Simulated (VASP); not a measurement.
Mg3Sb2 (a-la2o3): the cohesive energy from VASP (plane waves, PAW) at several levels of theory. Atoms are spin-polarised in a large box without symmetry, with the spin fixed by Hund's rule, and may not be in the lowest state of each functional; no zero-point energy is added. Spin-orbit coupling is left out, which shifts such energies by up to tenths of an eV for the heavy elements here.

```tsv
level	cohesive energy (eV/atom)
LDA	2.98
PBE	2.35
SCAN	2.56
r2SCAN	2.53
```

The cell of the LDA run:

```
CELL_PARAMETERS angstrom
      2.25032    -3.89767     0.00000
      2.25032     3.89767     0.00000
      0.00000     0.00000     7.10868
ATOMIC_POSITIONS crystal
  Mg 0.00000 0.00000 0.00000
  Mg 0.33333 0.66667 0.63261
  Mg 0.66667 0.33333 0.36739
  Sb 0.33333 0.66667 0.22419
  Sb 0.66667 0.33333 0.77581
```

Only levels that ran to the end are used. Left out are those held back, those with too coarse a band path, GW runs whose mesh misses a band edge, hybrids' fits of cells that aren't cubic and levels without matching references; a question may draw on a part of the rest.
